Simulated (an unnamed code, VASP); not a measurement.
# TePtSe (2H PtSeTe monolayer): VASP beside the unnamed code

One calculation is typed for both programs; each brings its own data sets. How far apart do they land? Of the first pair: The structure shown is the start of the unnamed-code relaxation below; VASP solves that cell, so the two are compared at the walk's first step.

Method: plane waves, with VASP 6.6.1 beside it; PBE, in the unnamed code.

## (1) The structure

The cell holds 3 atoms: 1 Pt, 1 Se and 1 Te. Its edges and angles: a = 3.764 Å, b = 3.764 Å, c = 16.430 Å, α = 90.0°, β = 90.0°, γ = 120.0°. As first built, before any earlier steps moved the atoms or strained the cell (in the runner's words): own sheet built from covalent radii; start for a relaxation. Vacuum lies along c.

## (2) the unnamed code: relaxation, PBE

The unnamed code runs on its PAW soft_1 files.

The two programs are compared at the cell with which this relaxation starts, whose forces are those of its first step.

input.yaml reads:

```yaml
crystal:
  lattice:
    - [3.7643931276, 0.0, 0.0]
    - [-1.8821965638, 3.2600600783, 0.0]
    - [0.0, 0.0, 16.43]
  atoms:
    - { symbol: Pt, position: [0.0, 0.0, 0.5023978893] }
    - { symbol: Se, position: [0.3333333333, 0.6666666667, 0.5910202964] }
    - { symbol: Te, position: [0.3333333333, 0.6666666667, 0.4065818143] }
kpoints:
  mp_grid: { grid: [7, 7, 1] }
scf:
  occupations: { method: fermi_dirac, width: 0.05 }
  max_iter: 100
  lower_state_search: "off"
hamiltonian:
  xc: pbe
  pseudopotentials: { kind: paw, paw: { folder: soft_1 } }
relax:
  adjacent_minimum: "off"
  f_tol: 0.01
  max_steps: 60
  cell: { fix: [c, alpha, beta] }
```

On the command line:

```bash
dft run input.yaml --threads 4 --pin off --max-ram 10240MiB --backend cpu --events-out ev --progress --plain --runs-dir out
```

Numbers of over 12 decimals in the logs are rounded to 6 here.

The program printed:

```text
Engine: dft, x86_64-unknown-linux-gnu
Pseudopotentials: kind: paw
Pseudopotential: Pt, paw, valence charge 18, recommended cutoff 420 eV (normal), soft_1/Pt.paw
Pseudopotential: Se, paw, valence charge 16, recommended cutoff 420 eV (normal), soft_1/Se.paw
Pseudopotential: Te, paw, valence charge 16, recommended cutoff 420 eV (normal), soft_1/Te.paw
Functional definition: PBE
  parameter kappa = 0.804
  parameter beta = 0.066725
  exchange = pbe_x(kappa = kappa, mu = beta*pi^2/3)
  correlation = pbe_c(beta = beta)
Crystal: 3 atoms, lattice volume = 201.631 Å³
Basis set: ecut = 420 eV, 3931 PW (Γ), exchange–correlation on 54×54×240 points (8 copies of the dense FFT grid, shifted against one another)
Bands: 30, of which v1, the nominal top of the filled ones, is band 25 counted from 1 (24 counted from 0)
Symmetry: 6 space group operations
Space group: P3m1 (ITA 156), of the structure as read, at distance tolerance 5.9e-5 Å
k-points: 8 of 49 (time reversal used)
Non-local potential: Pt, projectors of the file, l = 0: 3, l = 1: 2, l = 2: 2, l = 3: 1
Non-local potential: Se, projectors of the file, l = 0: 2, l = 1: 2, l = 2: 3, l = 3: 1
Non-local potential: Te, projectors of the file, l = 0: 2, l = 1: 2, l = 2: 2, l = 3: 1
PAW form: soft (Blöchl's): semilocal exchange-correlation on the pseudo side does not see the compensation charge
PAW one-centre angular grid: Pt, 590 points (default); XC on 64 Gauss nodes
PAW one-centre angular grid: Se, 590 points (default); XC on 64 Gauss nodes
PAW one-centre angular grid: Te, 590 points (default); XC on 64 Gauss nodes
Initial density: superposition of atomic densities (neutral atoms: chi_scale 0, normalization atom)
Initial wavefunctions: pseudopotential atomic-orbital guess
Functional: x = pbe(κ = 0.804, μ = 0.219515), c = pbe(β = 0.066725)
SCF iter   1: F=—  HF=-24974.355572 eV  |F-HF|=—  |Δ(HF+E_count)|=         —  Δρ=3.28e-2  dr2=3.08e0  ethr=3.10e-3  ⟨swp⟩=9.1  Hψ=1180  notcnv=0
preconditioner: auto → LDOS  [metal: Δε(μ)=0.103 eV  Ē_g=8.425 eV  σ=0.050 eV  W_gap=0.42  n_scr=40 (ndim 8)  ℏωp=12.3 eV  f_vac=0.605  D(μ)=1.91/eV (n_scr^D=6)  β→1.0]
SCF iter   2: F=—  HF=-24974.045388 eV  |F-HF|=—  |Δ(HF+E_count)|=   3.10e-1  Δρ=1.68e-2  dr2=5.85e-1  ethr=3.10e-3  ⟨swp⟩=3.2  Hψ=564  notcnv=0
SCF iter   3: F=—  HF=-24973.885739 eV  |F-HF|=—  |Δ(HF+E_count)|=   1.60e-1  Δρ=5.24e-3  dr2=1.05e-1  ethr=1.17e-3  ⟨swp⟩=3.6  Hψ=561  notcnv=0
SCF iter   4: F=—  HF=-24973.853634 eV  |F-HF|=—  |Δ(HF+E_count)|=   3.21e-2  Δρ=8.40e-4  dr2=1.18e-3  ethr=2.09e-4  ⟨swp⟩=3.5  Hψ=464  notcnv=0
SCF iter   5: F=—  HF=-24973.853694 eV  |F-HF|=—  |Δ(HF+E_count)|=   6.01e-5  Δρ=2.30e-4  dr2=1.57e-4  ethr=2.36e-6  ⟨swp⟩=2.0  Hψ=406  notcnv=0
SCF iter   6: F=—  HF=-24973.853760 eV  |F-HF|=—  |Δ(HF+E_count)|=   6.59e-5  Δρ=6.91e-5  dr2=1.42e-5  ethr=3.13e-7  ⟨swp⟩=2.2  Hψ=418  notcnv=0
SCF iter   7: F=—  HF=-24973.853801 eV  |F-HF|=—  |Δ(HF+E_count)|=   4.10e-5  Δρ=2.96e-5  dr2=3.14e-6  ethr=2.85e-8  ⟨swp⟩=2.0  Hψ=431  notcnv=0
SCF iter   8: F=—  HF=-24973.853801 eV  |F-HF|=—  |Δ(HF+E_count)|=   1.19e-7  Δρ=9.28e-6  dr2=1.97e-7  ethr=6.29e-9  ⟨swp⟩=2.0  Hψ=430  notcnv=0
SCF iter   9: F=-24973.853801 eV  HF=-24973.853801 eV  |F-HF|=1.61e-8  |Δ(HF+E_count)|=   2.84e-7  Δρ=2.05e-6  dr2=9.25e-9  ethr=2.00e-10  ⟨swp⟩=5.0  Hψ=945  notcnv=0
SCF 1 converged in 9 iterations: F = -24973.853801 eV  dr2 = 9.25e-9
  greatest PAW one-centre occupation: 1.000 electrons in one spin orbital (limit 2), on the Pt atom at site 0 (counted from 0), in its partial waves of l = 0
relax step   1: F+E_penalty+E_count = -24973.85380145 eV  Δ(F+E_penalty+E_count) = +0.000e0 eV  max|allowed force component| = 1.345e-1 eV/Å  Δτ_max = 0.0000 Å  P = -0.000 GPa  Ω = 201.631 Å³  fix = [c, alpha, beta]  reactions: c -0.207 GPa  (9 SCF iters, dr2 threshold 1.00e-7 eV, accepted)
[...]
relax step   2: F+E_penalty+E_count = -24973.85613054 eV  Δ(F+E_penalty+E_count) = -2.329e-3 eV  max|allowed force component| = 1.499e-1 eV/Å  Δτ_max = 0.0391 Å  P = +0.334 GPa  Ω = 204.003 Å³  energy of the carried Pulay correction = -2.063e-4 eV  fix = [c, alpha, beta]  reactions: c +0.319 GPa  (6 SCF iters, dr2 threshold 3.00e-7 eV, accepted)
[...]
relax step   3: F+E_penalty+E_count = -24973.85813416 eV  Δ(F+E_penalty+E_count) = -2.004e-3 eV  max|allowed force component| = 4.643e-2 eV/Å  Δτ_max = 0.0107 Å  P = -0.038 GPa  Ω = 205.795 Å³  energy of the carried Pulay correction = -3.604e-4 eV  fix = [c, alpha, beta]  reactions: c -0.058 GPa  (5 SCF iters, dr2 threshold 3.00e-7 eV, accepted)
[...]
relax step   4: F+E_penalty+E_count = -24973.85835933 eV  Δ(F+E_penalty+E_count) = -2.252e-4 eV  max|allowed force component| = 1.231e-2 eV/Å  Δτ_max = 0.0039 Å  P = +0.008 GPa  Ω = 205.572 Å³  energy of the carried Pulay correction = -3.413e-4 eV  fix = [c, alpha, beta]  reactions: c -0.001 GPa  (4 SCF iters, dr2 threshold 1.35e-7 eV, accepted)
[...]
relax step   5: F+E_penalty+E_count = -24973.85836689 eV  Δ(F+E_penalty+E_count) = -7.562e-6 eV  max|allowed force component| = 2.018e-4 eV/Å  Δτ_max = 0.0011 Å  P = -0.001 GPa  Ω = 205.643 Å³  energy of the carried Pulay correction = -3.475e-4 eV  fix = [c, alpha, beta]  reactions: c -0.004 GPa  (4 SCF iters, dr2 threshold 9.47e-9 eV, accepted)
[...]
relax step   6: F+E_penalty+E_count = -24973.85870248 eV  Δ(F+E_penalty+E_count) = -3.356e-4 eV  max|allowed force component| = 4.321e-4 eV/Å  Δτ_max = 0.0000 Å  P = -0.002 GPa  Ω = 205.643 Å³  fix = [c, alpha, beta]  reactions: c -0.003 GPa  stress off target by 1.16e-3 GPa on what of the cell is left free  SCF on the basis re-selected at this cell (its energy is not comparable with the rows above)  (7 SCF iters)
basis re-selected at this cell: Δ(F+E_penalty+E_count) = -3.356e-4 eV, ΔP = -0.001 GPa vs the last step (what re-selecting the basis moved, of the pressure what is left beyond the Pulay correction that the steps carried, after the strain that the cell walked since its last selection, with what the two solves' SCF thresholds leave and, on support functions, any second-order correction that the steps lacked; it is no m [...]
SCF converged after 7 iterations
Free energy (F): -24973.858702 eV
Harris-Foulkes:  -24973.858702 eV  (|F-HF|=2.18e-11)
Internal energy: -24973.843645 eV  (E = F + TS)
E sigma→0 (E₀):  -24973.851174 eV
Entropy (-TS):   -0.015057 eV (-5.019 meV/atom)
Fermi energy:    1.494777 eV
--- Per-component energies (eV) ---
  E_band       = -1424.096377
  E_kinetic    = 878.125075
  E_local      = -32469.470973  (includes V_loc(G=0)·N_el)
  E_nonlocal   = -84.484709
  E_hartree    = 15807.519418
  E_xc         = -438.580243
  E_vxc        = -461.837167  (∫ρ·V_xc dr)
  E_paw        = -16285.059019  (= ΣΔE_a)
  E_vpaw       = -901.468292  (= ΣTr[D̂ρ^β])
  E_aug_tail   = 0.000790  (compensation charges beyond the density's cutoff)
  E_ewald      = 7618.106017
  E_smearing   = -0.015057  (= −TS)
  E_closure    = 0.000000  (closes the sum)
  Σ components = -24973.858702   (vs F -24973.858702, Δ=0.00e0)
--- Forces (eV/Å), atoms counted from 1 ---
  atom   1  Pt     0.00000000     0.00000000     0.00020410
  atom   2  Se    -0.00000000    -0.00000000    -0.00043232
  atom   3  Te    -0.00000000    -0.00000000     0.00022751
  max |Σ_I F_I| component: 7.14e-7 eV/Å
--- Stress (GPa, compression-positive) ---
       -0.001160      -0.000000      -0.000000
        0.000000      -0.001160      -0.000000
       -0.000000      -0.000000      -0.003498
  P = ⅓ Tr σ = -0.0019 GPa (-0.019 kbar)
--- Relaxed structure (5 steps of the walk, 5 accepted, 1 SCFs on fresh bases) ---
  F+E_penalty+E_count = -24973.85870248 eV   max|allowed force component| = 4.321e-4 eV/Å   (the final SCF, on the basis selected at the relaxed cell)
  cell:  # Å, volume = 205.6429 Å³
    - [3.801656, 1.378993932341229e-18, 0]
    - [-1.900828, 3.292330, 0]
    - [0, 0, 16.43]
  atoms:
    - { symbol: Pt, position: [-5.008945614966693e-19, -3.700743415524896e-17, 0.501364] }
    - { symbol: Se, position: [0.333333, 0.666667, 0.589761] }
    - { symbol: Te, position: [0.333333, 0.666667, 0.408875] }
```

It took 7.6 s on 4 threads of Intel Xeon Platinum 8259CL at 2.50GHz (Skylake/Cascade Lake), shared host; peak memory 0.57 GiB.

## (3) VASP: single point, PBE, start cell, pair 1

The same cell, functional, mesh and smearing now go to VASP, with its own data sets.

Lines of VASP's logs that name or quote its potential files are left out.

INCAR reads:

```
SYSTEM = TePtSe
PREC = Accurate
ENCUT = 400
EDIFF = 1E-06
NELM = 120
ISMEAR = -1
SIGMA = 0.05
LREAL = .FALSE.
ALGO = Normal
GGA = PE
NBANDS = 17
LASPH = .TRUE.
LORBIT = 11
LWAVE = .FALSE.
LCHARG = .FALSE.
ISIF = 2
GGA_COMPAT = .FALSE.
```

POSCAR reads:

```
TePtSe
1.0
    3.7643930000      0.0000000000      0.0000000000
   -1.8821970000      3.2600600000      0.0000000000
    0.0000000000      0.0000000000     16.4300000000
Pt Se Te
1 1 1
Direct
    0.0000000000      0.0000000000      0.5023978698
    0.3333333708      0.6666665644      0.5910202678
    0.3333333708      0.6666665644      0.4065818016
```

KPOINTS reads:

```
Automatic mesh
0
Gamma
7 7 1
0 0 0
```

The projector-augmented-wave data sets are Pt, Se and Te (PBE family, release 64).

On the command line:

```bash
mpirun -np 1 vasp_std
```

The program printed:

```text
[banner, memory and clock lines left out]
running    1 mpi-ranks, on    1 nodes
 distrk:  each k-point on    1 cores,    1 groups
 distr:  one band on    1 cores,    1 groups

 POSCAR found type information on POSCAR PtSeTe
 POSCAR found :  3 types and       3 ions
 LDA part: xc-table for (Slater+PW92), standard interpolation
 POSCAR, INCAR and KPOINTS ok, starting setup
 FFT: planning ... GRIDC
 FFT: planning ... GRID_SOFT
 FFT: planning ... GRID
 WAVECAR not read
 entering main loop
       N       E                     dE             d eps       ncg     rms          rms(c)
DAV:   1     0.131303149303E+03    0.13130E+03   -0.68752E+03   272   0.800E+02
DAV:   2    -0.213811343884E+01   -0.13344E+03   -0.12817E+03   381   0.159E+02
DAV:   3    -0.130948240914E+02   -0.10957E+02   -0.10878E+02   332   0.541E+01
DAV:   4    -0.132973558879E+02   -0.20253E+00   -0.20244E+00   405   0.812E+00
DAV:   5    -0.132982020282E+02   -0.84614E-03   -0.84611E-03   367   0.565E-01    0.124E+01
DAV:   6    -0.129374459063E+02    0.36076E+00   -0.36631E+00   370   0.136E+01    0.833E+00
DAV:   7    -0.128845737323E+02    0.52872E-01   -0.26145E+00   329   0.101E+01    0.339E+00
DAV:   8    -0.127613803439E+02    0.12319E+00   -0.55720E-01   330   0.482E+00    0.349E-01
DAV:   9    -0.127619655700E+02   -0.58523E-03   -0.49003E-02   310   0.145E+00    0.449E-01
DAV:  10    -0.127619201721E+02    0.45398E-04   -0.19922E-03   363   0.271E-01    0.343E-01
DAV:  11    -0.127615608041E+02    0.35937E-03   -0.10531E-03   333   0.218E-01    0.179E-01
DAV:  12    -0.127615080815E+02    0.52723E-04   -0.16001E-04   352   0.729E-02    0.855E-02
DAV:  13    -0.127614836658E+02    0.24416E-04   -0.34065E-05   339   0.329E-02    0.416E-02
DAV:  14    -0.127614765953E+02    0.70705E-05   -0.18452E-05   316   0.181E-02    0.118E-02
DAV:  15    -0.127614848841E+02   -0.82888E-05   -0.21174E-05   302   0.244E-02    0.140E-02
DAV:  16    -0.127614949273E+02   -0.10043E-04   -0.24636E-06   274   0.905E-03    0.978E-03
DAV:  17    -0.127615073525E+02   -0.12425E-04   -0.10670E-06   244   0.443E-03    0.252E-03
DAV:  18    -0.127615168904E+02   -0.95379E-05   -0.22492E-07   262   0.202E-03    0.570E-04
DAV:  19    -0.127615247415E+02   -0.78511E-05   -0.31773E-07   254   0.169E-03    0.274E-03
DAV:  20    -0.127615280427E+02   -0.33011E-05   -0.85064E-08   261   0.116E-03    0.120E-03
DAV:  21    -0.127615288829E+02   -0.84026E-06   -0.28140E-08   279   0.726E-04
   1 F= -.12761529E+02 E0= -.12753832E+02  d E =-.153947E-01
```

Parts of OUTCAR (step 3):

```text
ion  position               nearest neighbor table
   1  0.000  0.000  0.502-   2 2.62   2 2.62   2 2.62   3 2.68   3 2.68   3 2.68
   2  0.333  0.667  0.591-   1 2.62   1 2.62   1 2.62   3 3.03
   3  0.333  0.667  0.407-   1 2.68   1 2.68   1 2.68   2 3.03

  LATTYP: Found a hexagonal cell.
 ALAT       =     3.7643930000
 C/A-ratio  =     4.3645814876

 Subroutine GETGRP returns: Found  6 space group operations
 (whereof  6 operations were pure point group operations)

The static configuration has the point symmetry C_3v.

 Found      8 irreducible k-points:

   k-points           NKPTS =      8   k-points in BZ     NKDIM =      8   number of bands    NBANDS=     17

   dimension x,y,z NGX =    28 NGY =   28 NGZ =  108
   dimension x,y,z NGXF=    56 NGYF=   56 NGZF=  216

   ENCUT  =  400.0 eV  29.40 Ry    5.42 a.u.   6.14  6.14 26.79*2*pi/ulx,y,z

   NELECT =      22.0000    total number of electrons

 k-points in reciprocal lattice and weights: Automatic mesh
   0.00000000  0.00000000  0.00000000       0.020
   0.14285714  0.00000000  0.00000000       0.122
   0.28571429  0.00000000  0.00000000       0.122
   0.42857143 -0.00000000  0.00000000       0.122
   0.14285714  0.14285714  0.00000000       0.122
   0.28571429  0.14285714  0.00000000       0.245
   0.42857143  0.14285714  0.00000000       0.122
   0.28571429  0.28571429  0.00000000       0.122

 average (electrostatic) potential at core
       1 -74.9051       2 -59.5205       3 -95.9375

 E-fermi :  -0.3214

 k-point     1 :       0.0000    0.0000    0.0000
  band No.  band energies     occupation
    ...
      5      -5.1132      2.00000
      6      -4.5491      2.00000
      7      -4.5491      2.00000
      8      -3.0969      2.00000
      9      -1.7309      2.00000
     10       0.0747      0.00072
     11       0.0747      0.00072
     12       0.7974      0.00000
     13       0.7974      0.00000
     14       2.1730      0.00000
    ...

 k-point     2 :       0.1429    0.0000    0.0000
  band No.  band energies     occupation
    ...
      6      -4.7087      2.00000
      7      -4.6907      2.00000
      8      -3.2536      2.00000
      9      -1.6025      2.00000
     10      -0.5825      1.98928
     11      -0.2228      0.24429
     12      -0.1421      0.05401
     13       0.6523      0.00000
     14       3.0511      0.00000
     15       3.7810      0.00000
    ...

 k-point     3 :       0.2857    0.0000    0.0000
  band No.  band energies     occupation
    ...
      7      -4.4620      2.00000
      8      -3.6801      2.00000
      9      -2.2558      2.00000
     10      -1.5177      2.00000
     11      -0.9990      2.00000
     12      -0.2001      0.16263
     13       0.7695      0.00000
     14       3.2309      0.00000
     15       4.1616      0.00000
     16       4.9547      0.00000
    ...

  Total        0.0750230      0.0750230     -0.3211042     -0.0000000      0.0000000      0.0000000
  in kB        0.5961383      0.5961383     -2.5515172     -0.0000001      0.0000000      0.0000000
  external PRESSURE =      -0.4530802 kB  Pullay stress =       0.0000000 kB

  energy-cutoff  :      400.00
  volume of cell :      201.63
      direct lattice vectors                 reciprocal lattice vectors
     3.764393000  0.000000000  0.000000000     0.265647078  0.153371451  0.000000000
    -1.882197000  3.260060000  0.000000000     0.000000000  0.306742821  0.000000000
     0.000000000  0.000000000 16.430000000     0.000000000  0.000000000  0.060864273

 POSITION                                       TOTAL-FORCE (eV/Angst)
 -----------------------------------------------------------------------------------
      0.00000      0.00000      8.25440        -0.000000     -0.000000     -0.123724
      0.00000      2.17337      9.71046        -0.000000      0.000000     -0.033404
      0.00000      2.17337      6.68014         0.000000      0.000000      0.157128
 -----------------------------------------------------------------------------------
    total drift:                               -0.000199      0.000208     -0.000115

  FREE ENERGIE OF THE ION-ELECTRON SYSTEM (eV)
  ---------------------------------------------------
  free  energy   TOTEN  =       -12.7615288829 eV

  energy  without entropy=      -12.7461341461  energy(sigma->0) =      -12.75383151

 total charge
# of ion       s       p       d       tot
------------------------------------------
    1        0.630   0.576   8.095   9.301
    2        1.494   2.162   0.049   3.705
    3        1.400   1.829   0.068   3.296
--------------------------------------------------
tot          3.524   4.567   8.211  16.302

[... 3 further parts left out ...]
```

## (4) Comparison

Known differences besides the potentials themselves: the data sets hold 50 valence electrons in the unnamed code (on its PAW soft_1 files) and 22 in VASP; the cutoff is 420 eV in the unnamed code and 400 eV in VASP. Total energies have different zeros and are not compared.

Forces (eV/Å; atoms numbered as in POSCAR):

| atom | unnamed code x, y, z | VASP x, y, z |
| --- | --- | --- |
| Pt1 | 0.000, 0.000, -0.105 | 0.000, 0.000, -0.124 |
| Se2 | 0.000, 0.000, -0.030 | 0.000, 0.000, -0.033 |
| Te3 | 0.000, 0.000, 0.135 | 0.000, 0.000, 0.157 |

The forces differ by 9.9 meV/Å r.m.s., which is 14.7 % of the r.m.s. force of 0.068 eV/Å (both taken over all components). Where the cell holds vacuum, a pressure given here is an average over it and none of the material.

## (5) the unnamed code: relaxation, PBE

This run makes the geometry at which the two programs are then compared.

The structure compared here is the end of the unnamed-code relaxation.

This is the run of step 2 again, met here at its other cell.

## (6) VASP: single point, PBE, cell relaxed in part, pair 2

The same cell, functional, mesh and smearing now go to VASP, with its own data sets.

INCAR, as its differences from that of step 3:

```diff
@@ -2,3 +2,3 @@
 PREC = Accurate
-ENCUT = 400
+ENCUT = 500
 EDIFF = 1E-06
```

POSCAR reads:

```
TePtSe
1.0
    3.8016557469      0.0000000000      0.0000000000
   -1.9008278735      3.2923304533      0.0000000000
    0.0000000000      0.0000000000     16.4300000000
Pt Se Te
1 1 1
Direct
    0.0000000000      0.0000000000      0.5013641917
    0.3333333333      0.6666666667      0.5897606281
    0.3333333333      0.6666666667      0.4088751801
```

KPOINTS is that of step 3.

On the command line:

```bash
mpirun -np 1 vasp_std
```

The program printed:

```text
[... set-up lines as in an earlier step ...]
 entering main loop
       N       E                     dE             d eps       ncg     rms          rms(c)
DAV:   1     0.143643657541E+03    0.14364E+03   -0.76246E+03   272   0.951E+02
DAV:   2    -0.825174364976E+00   -0.14447E+03   -0.13708E+03   382   0.169E+02
DAV:   3    -0.130439263010E+02   -0.12219E+02   -0.12113E+02   340   0.584E+01
DAV:   4    -0.133047547945E+02   -0.26083E+00   -0.25988E+00   382   0.910E+00
[...]
DAV:  20    -0.127672218324E+02   -0.24550E-05   -0.55821E-08   271   0.936E-04    0.233E-03
DAV:  21    -0.127672231493E+02   -0.13169E-05   -0.40364E-08   257   0.820E-04    0.875E-04
DAV:  22    -0.127672234102E+02   -0.26085E-06   -0.68197E-09   279   0.295E-04
   1 F= -.12767223E+02 E0= -.12759695E+02  d E =-.150568E-01
```

Hardware: 1 MPI rank of AMD EPYC 7R43 (Zen 3), shared host.

Parts of OUTCAR (step 6):

```text
  Total       -0.0514155     -0.0514155     -0.0583162      0.0000000      0.0000000     -0.0000000
  in kB       -0.4005813     -0.4005813     -0.4543452      0.0000000      0.0000000     -0.0000000
  external PRESSURE =      -0.4185026 kB  Pullay stress =       0.0000000 kB

 POSITION                                       TOTAL-FORCE (eV/Angst)
 -----------------------------------------------------------------------------------
      0.00000      0.00000      8.23741        -0.000000      0.000000     -0.017299
     -0.00000      2.19489      9.68977        -0.000000      0.000000     -0.005298
     -0.00000      2.19489      6.71782         0.000000     -0.000000      0.022597
 -----------------------------------------------------------------------------------
    total drift:                                0.000001     -0.000000      0.000258

  FREE ENERGIE OF THE ION-ELECTRON SYSTEM (eV)
  ---------------------------------------------------
  free  energy   TOTEN  =       -12.7672234102 eV

  energy  without entropy=      -12.7521665753  energy(sigma->0) =      -12.75969499

[... 1 part as in an earlier step ...]

[... 2 further parts left out ...]
[key lines of the parts left out:]
E-fermi :  -0.3720
```

[end of part 1 of 2]

[Lines on the potential files, build, host, timing and source positions are cut from VASP's logs without a mark.]

[Logs are printed without paths, hosts, clocks, repeated set-up lines and the standing remarks that a program may print on its own settings, such as how far it seeks lower states.]

[Hosts, paths, dates, database ids (printed as entryN), source tags and the programs' standing remarks are cut or masked in the printed files.]

[VASP runs that did not converge can be left out without a line of their own.]
